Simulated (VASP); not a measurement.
These are r2SCAN meta-GGA with spin-orbit coupling, VASP's PBE PAW potentials (set 64) (plane waves; VASP) values and carry that method's errors.

The input files of a VASP run:

**KPOINTS**
```
kpoints
0
gamma
 14 14 14
0 0 0
```

File KPOINTS_OPT:
```
k-points along high-symmetry lines
8
Line-mode
Reciprocal
  0.000000   0.000000   0.000000 ! GAMMA
  0.500000   0.000000   0.500000 ! X

  0.500000   0.000000   0.500000 ! X
  0.625000   0.250000   0.625000 ! U

  0.375000   0.375000   0.750000 ! K
  0.000000   0.000000   0.000000 ! GAMMA

  0.000000   0.000000   0.000000 ! GAMMA
  0.500000   0.500000   0.500000 ! L

  0.500000   0.500000   0.500000 ! L
  0.500000   0.250000   0.750000 ! W

  0.500000   0.250000   0.750000 ! W
  0.500000   0.000000   0.500000 ! X
```

### INCAR
```
SIGMA  =  0.05   # width (eV)
LWAVE  =  .FALSE.
PREC  =  Accurate
ALGO  =  Normal
LASPH  =  .TRUE.
ISMEAR  =  0   # Gaussian
EDIFF  =  1E-6
LREAL  =  .FALSE.
LMAXMIX  =  4   # l cut-off of mixed one-centre charges
LSORBIT  =  .TRUE.
LMIXTAU  =  .TRUE.
LCHARG  =  .FALSE.
NELM  =  100
METAGGA  =  R2SCAN
ENCUT  =  520   # plane-wave cut-off (eV)
MAGMOM  =  0 0 0 0 0 0
SYSTEM  =  VN
GGA_COMPAT  =  .FALSE.
```

File POSCAR:
```
VN
4.1056840
  0.0000000000   0.4999999800   0.4999999800
  0.4999999800   0.0000000000   0.4999999800
  0.4999999800   0.4999999800   0.0000000000
V N
1 1
Cartesian
  0.0000000000   0.0000000000   0.0000000000
  0.4999999800   0.4999999800   0.4999999800
```

POTCAR, in this order: V_sv N (PBE.64 set). Program: vasp_ncl.

Output

File OSZICAR:
```
       N       E                     dE             d eps       ncg     rms          rms(c)
DAV:   1     0.210730070200E+03    0.21073E+03   -0.10172E+04  5416   0.163E+03
DAV:   2    -0.199125256175E+02   -0.23064E+03   -0.22236E+03  5592   0.515E+02
DAV:   3    -0.356010949120E+02   -0.15689E+02   -0.15287E+02  5926   0.136E+02
DAV:   4    -0.359900763866E+02   -0.38898E+00   -0.38674E+00  6210   0.203E+01
DAV:   5    -0.359954854800E+02   -0.54091E-02   -0.54055E-02  6000   0.225E+00    0.339E+01
DAV:   6    -0.255460354066E+02    0.10449E+02   -0.34519E+01  6276   0.867E+01    0.863E+00
DAV:   7    -0.256568735315E+02   -0.11084E+00   -0.74878E+00  5520   0.401E+01    0.918E+00
DAV:   8    -0.256132170849E+02    0.43656E-01   -0.39703E-01  5608   0.831E+00    0.303E+00
DAV:   9    -0.256208446615E+02   -0.76276E-02   -0.70857E-02  5528   0.365E+00    0.472E-01
DAV:  10    -0.256111573794E+02    0.96873E-02   -0.22199E-02  5432   0.250E+00    0.162E-01
DAV:  11    -0.256100944635E+02    0.10629E-02   -0.14792E-03  6622   0.553E-01    0.132E-01
DAV:  12    -0.256085460854E+02    0.15484E-02   -0.15207E-03  5416   0.472E-01    0.667E-02
DAV:  13    -0.256090231291E+02   -0.47704E-03   -0.52261E-04  5428   0.254E-01    0.232E-02
DAV:  14    -0.256090353366E+02   -0.12207E-04   -0.87369E-06  5626   0.369E-02    0.169E-02
DAV:  15    -0.256090341219E+02    0.12147E-05   -0.41732E-06  5516   0.279E-02    0.448E-03
DAV:  16    -0.256090353534E+02   -0.12315E-05   -0.71242E-07  2896   0.112E-02    0.352E-03
DAV:  17    -0.256090353020E+02    0.51362E-07   -0.32829E-08  2704   0.276E-03
   1 F= -.25609035E+02 E0= -.25608044E+02  d E =-.198209E-02  mag=     0.0000     0.0000     0.0000
       N       E                     dE             ncg
```

### OUTCAR
```
------------------------ aborting loop because EDIFF is reached ----------------------------------------
  FORCE on cell =-STRESS in cart. coord.  units (eV):
  Direction    XX          YY          ZZ          XY          YZ          ZX
  --------------------------------------------------------------------------------------
  Total        0.0054646      0.0054646      0.0054646      0.0000000      0.0000000      0.0000000
  in kB        0.5060252      0.5060252      0.5060252      0.0000000      0.0000000      0.0000000
  external PRESSURE =       0.5060252 kB  Pullay stress =       0.0000000 kB
  volume of cell :       17.30
      direct lattice vectors                 reciprocal lattice vectors
     0.000000000  2.052841918  2.052841918    -0.243564785  0.243564785  0.243564785
     2.052841918  0.000000000  2.052841918     0.243564785 -0.243564785  0.243564785
     2.052841918  2.052841918  0.000000000     0.243564785  0.243564785 -0.243564785
 POSITION                                       TOTAL-FORCE (eV/Angst)
 -----------------------------------------------------------------------------------
      0.00000      0.00000      0.00000         0.000000      0.000000      0.000000
      2.05284      2.05284      2.05284         0.000000     -0.000000     -0.000000
 -----------------------------------------------------------------------------------
    total drift:                                0.000000     -0.000000     -0.000000
  FREE ENERGIE OF THE ION-ELECTRON SYSTEM (eV)
  ---------------------------------------------------
  free  energy   TOTEN  =       -25.6090353020 eV

  energy  without entropy=      -25.6070532073  energy(sigma->0) =      -25.60804425

 Ion:    1  E_soc:     -0.0159016

 Ion:    2  E_soc:     -0.0000892
```
(Selected blocks of OUTCAR.)

The compound is VN in the rock salt structure, which distorts at low temperature. It was relaxed first. VASP warned that the highest band is occupied, so more bands are needed.
